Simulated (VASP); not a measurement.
Output of a VASP run:

File OUTCAR:
```
 ion  position               nearest neighbor table
   1  0.000  0.000  0.000-   3 2.12   3 2.12   2 2.15   2 2.15   2 2.15   2 2.15   3 2.19   3 2.19
  LATTYP: Found a face centered orthorhombic cell.
 ALAT       =     4.9308200000
 B/A-ratio  =     1.0104712806
 C/A-ratio  =     1.0160825177
 Subroutine PRICEL returns:
 Original cell was already a primitive cell.
 Subroutine GETGRP returns: Found  2 space group operations
The static configuration has the point symmetry C_2 .
The dynamic configuration has the point symmetry C_2 .
 Subroutine INISYM returns: Found  2 space group operations
 Subroutine IBZKPT returns following result:
 Found    100 irreducible k-points:

 Following reciprocal coordinates:
            Coordinates               Weight
  0.000000  0.000000  0.000000      1.000000
  0.142857  0.000000  0.000000      4.000000
  0.000000  0.142857  0.000000      4.000000
  0.285714 -0.000000  0.000000      4.000000
 -0.000000  0.285714 -0.000000      4.000000
  0.428571 -0.000000 -0.000000      4.000000
 -0.000000  0.428571  0.000000      4.000000
  0.142857  0.142857  0.000000      2.000000
  0.285714  0.142857  0.000000      4.000000
  0.142857  0.285714 -0.000000      4.000000
  0.428571  0.142857 -0.000000      4.000000
  0.142857  0.428571  0.000000      4.000000
 -0.428571  0.142857  0.000000      4.000000
  0.142857 -0.428571  0.000000      4.000000
 -0.285714  0.142857 -0.000000      4.000000
  0.142857 -0.285714  0.000000      4.000000
 -0.142857  0.142857  0.000000      4.000000
  0.285714  0.285714  0.000000      2.000000
  0.428571  0.285714 -0.000000      4.000000
  0.285714  0.428571  0.000000      4.000000
 -0.428571  0.285714 -0.000000      4.000000
  0.285714 -0.428571  0.000000      4.000000
 -0.285714  0.285714 -0.000000      4.000000
  0.428571  0.428571  0.000000      2.000000
 -0.428571  0.428571  0.000000      4.000000
  0.142857  0.000000  0.142857      2.000000
  0.285714 -0.000000  0.142857      4.000000
 -0.142857  0.142857 -0.142857      4.000000
  0.428571 -0.000000  0.142857      4.000000
 -0.142857  0.285714 -0.142857      4.000000
 -0.428571  0.000000  0.142857      4.000000
 -0.142857  0.428571 -0.142857      4.000000
 -0.285714  0.000000  0.142857      4.000000
 -0.142857 -0.428571 -0.142857      4.000000
 -0.142857  0.000000  0.142857      4.000000
  0.000000  0.142857  0.142857      2.000000
  0.285714  0.142857  0.142857      2.000000
  0.000000  0.142857 -0.142857      2.000000
  0.428571  0.142857  0.142857      4.000000
 -0.000000  0.285714 -0.142857      4.000000
   k-points           NKPTS =    100   k-points in BZ     NKDIM =    100   number of bands    NBANDS=     15
   number of dos      NEDOS =    301   number of ions     NIONS =      3
   total plane-waves  NPLWV =  21952
   dimension x,y,z NGX =    28 NGY =   28 NGZ =   28
   dimension x,y,z NGXF=    56 NGYF=   56 NGZF=   56
   ions per type =               1   2
   PREC   = accura    normal or accurate (medium, high low for compatibility)
   ISTART =      0    job   : 0-new  1-cont  2-samecut
   ICHARG =      2    charge: 1-file 2-atom 10-const
   ISPIN  =      1    spin polarized calculation?
   LNONCOLLINEAR =      F non collinear calculations
   LSORBIT =      F    spin-orbit coupling
   INIWAV =      1    electr: 0-lowe 1-rand  2-diag
   ENCUT  =  520.0 eV  38.22 Ry    6.18 a.u.   6.54  6.52  6.57*2*pi/ulx,y,z
   NELM   =    100;   NELMIN=  2; NELMDL= -5     # of ELM steps
   EDIFF  = 0.1E-05   stopping-criterion for ELM
   LREAL  =      F    real-space projection
   NLSPLINE    = F    spline interpolate recip. space projectors
   LMAXMIX     =    6 max onsite mixed and CHGCAR
   VOSKOWN=      0    Vosko Wilk Nusair interpolation
   EDIFFG = 0.1E-04   stopping-criterion for IOM
   NSW    =      0    number of steps for IOM
   NBLOCK =      1;   KBLOCK =      1    inner block; outer block
...
```

**OSZICAR**
```
       N       E                     dE             d eps       ncg     rms          rms(c)
DAV:   1     0.100827787758E+03    0.10083E+03   -0.13181E+04  3000   0.146E+03
DAV:   2    -0.323358831194E+02   -0.13316E+03   -0.13002E+03  3840   0.324E+02
DAV:   3    -0.358028069849E+02   -0.34669E+01   -0.34645E+01  3875   0.525E+01
DAV:   4    -0.358199552678E+02   -0.17148E-01   -0.17147E-01  3812   0.400E+00
DAV:   5    -0.358200936012E+02   -0.13833E-03   -0.13833E-03  3784   0.321E-01    0.547E+01
DAV:   6    -0.302281059961E+02    0.55920E+01   -0.28624E+01  3329   0.394E+01    0.470E+01
DAV:   7    -0.301535440965E+02    0.74562E-01   -0.69879E-01  3847   0.798E+00    0.302E+01
DAV:   8    -0.301361869134E+02    0.17357E-01   -0.15538E-01  3938   0.433E+00    0.553E+00
DAV:   9    -0.301281534946E+02    0.80334E-02   -0.33674E-02  3973   0.163E+00    0.164E+00
DAV:  10    -0.301281844675E+02   -0.30973E-04   -0.40057E-03  3683   0.509E-01    0.270E-01
DAV:  11    -0.301281638156E+02    0.20652E-04   -0.27307E-04  3588   0.144E-01    0.202E-01
DAV:  12    -0.301281717469E+02   -0.79313E-05   -0.41299E-05  4016   0.495E-02    0.419E-02
DAV:  13    -0.301281726328E+02   -0.88586E-06   -0.18512E-06  3405   0.115E-02
   1 F= -.30128173E+02 E0= -.30128173E+02  d E =-.185768E-14
```

### OUTCAR
```
------------------------ aborting loop because EDIFF is reached ----------------------------------------
  FORCE on cell =-STRESS in cart. coord.  units (eV):
  Direction    XX          YY          ZZ          XY          YZ          ZX
  --------------------------------------------------------------------------------------
  Total        3.1512018      2.5640491      4.1017579      0.0000000      0.5443967      0.0000000
  in kB      164.0727225    133.5016145    213.5650580      0.0000000     28.3449493      0.0000000
  external PRESSURE =     170.3797983 kB  Pullay stress =       0.0000000 kB
  volume of cell :       30.77
      direct lattice vectors                 reciprocal lattice vectors
     0.000000000  2.505060000  2.465410000    -0.200704392  0.199596018  0.202806024
     2.491226000  0.000000000  2.465410000     0.200704392 -0.199596018  0.202806024
     2.491226000  2.505060000  0.000000000     0.200704392  0.199596018 -0.202806024
 POSITION                                       TOTAL-FORCE (eV/Angst)
 -----------------------------------------------------------------------------------
      0.00000      0.00000      0.00000         0.215379      0.000000      0.000000
      1.24561      1.25253      1.23270         0.495765      0.000000      0.000000
      3.78984      3.75759      3.69811        -0.711144      0.000000     -0.000000
 -----------------------------------------------------------------------------------
    total drift:                               -0.000032      0.000000     -0.000000
  FREE ENERGIE OF THE ION-ELECTRON SYSTEM (eV)
  ---------------------------------------------------
  free  energy   TOTEN  =       -30.1281726328 eV

  energy  without entropy=      -30.1281726328  energy(sigma->0) =      -30.12817263
```
(Selected blocks of OUTCAR.)

### POSCAR
```
HfO2
1
    0.0000000000     2.5050600000     2.4654100000
    2.4912260000     0.0000000000     2.4654100000
    2.4912260000     2.5050600000     0.0000000000
Hf O
1 2
Direct
  0.0000000000   0.0000000000   0.0000000000
  0.2500000000   0.2500000000   0.2500000000
  0.7393630000   0.7606370000   0.7606370000
```

Problem. Write an INCAR and KPOINTS that could have produced this output.

Solution. Several could match; the one computed here: the input of the run itself, PBE GGA, plane waves, VASP's PBE PAW potentials (set 64).

INCAR:
```
SYSTEM = HfO2
PREC = Accurate
ENCUT = 520
EDIFF = 1E-6
NELM = 100
ALGO = Normal
LREAL = .FALSE.
LASPH = .TRUE.
ISMEAR = 0
SIGMA = 0.05
GGA = PE
LMAXMIX = 6
LWAVE = .FALSE.
LCHARG = .FALSE.
ISIF = 2
```

KPOINTS:
```
Automatic mesh
0
Gamma
7 7 7
0 0 0
```

POTCAR, in this order: Hf_pv O (PBE.64 set). Program: vasp_std.

The compound is HfO2 in the fluorite structure, the high-temperature cubic form, which is unstable at 0 K; the monoclinic form is the stable one. The cell was not relaxed at this level, atoms are displaced from their ideal sites.
